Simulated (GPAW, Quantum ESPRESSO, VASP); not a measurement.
## Code comparison for Cd (P-1, 2 atoms in the cell)

Self-consistent single point, at a second geometry (atoms moved at random). First geometry:

```
Cd
1.0
    1.50192    -2.60140     0.00000
    1.50192     2.60140     0.00000
    0.00000     0.00000     5.66496
Cd
2
Cartesian
  1.50192   0.86714   1.41624
  1.50192  -0.86714   4.24872
```

Second geometry:
```yaml
crystal:
  lattice:
    - [1.50192, -2.60140, 0.00000]
    - [1.50192, 2.60140, 0.00000]
    - [0.00000, 0.00000, 5.66496]
  atoms:
    - { symbol: Cd, position: [0.34496, 0.66758, 0.26013] }
    - { symbol: Cd, position: [0.65504, 0.33242, 0.73987] }
```

Shared settings, as Quantum ESPRESSO writes them: occupations = smearing; smearing = gauss; degauss = 0.0073499 Ry; K_POINTS = automatic 13 13 6 0 0 0. Potentials and cutoffs stand in the table.

```tsv
code	model	ΔF from the first geometry (meV/atom)	pressure (GPa)	largest force (eV/Å)	cutoff
Quantum ESPRESSO	PBE, SSSP 1.1.2 precision (PBE) pseudopotentials	6.0	0.84	0.201	55 Ry
GPAW	PBE, GPAW PAW datasets PBE (gpaw-data 1.0.1)	5.7	1.05	0.192	600 eV
VASP	PBE, VASP's PBE PAW potentials (set 64)	6.1	1.85	0.205	300 eV
```

The spread over the programs that give each value: ΔF from the first geometry within 0.4 meV/atom; pressure within 1.01 GPa; largest force within 0.013 eV/Å.

VASP's run is marked for a possible Pulay error in its stress at this cutoff; no cutoff test was made.

The starting cell has typed, rounded lattice constants, without a prior relaxation at this level. Its lattice was rescaled by a random factor within 2.5 % of one. For this run, on top of that: atoms moved at random.

Left out of this page: unnamed code, CP2K, Elk, FLEUR and SIESTA (not drawn, or without a comparable value).
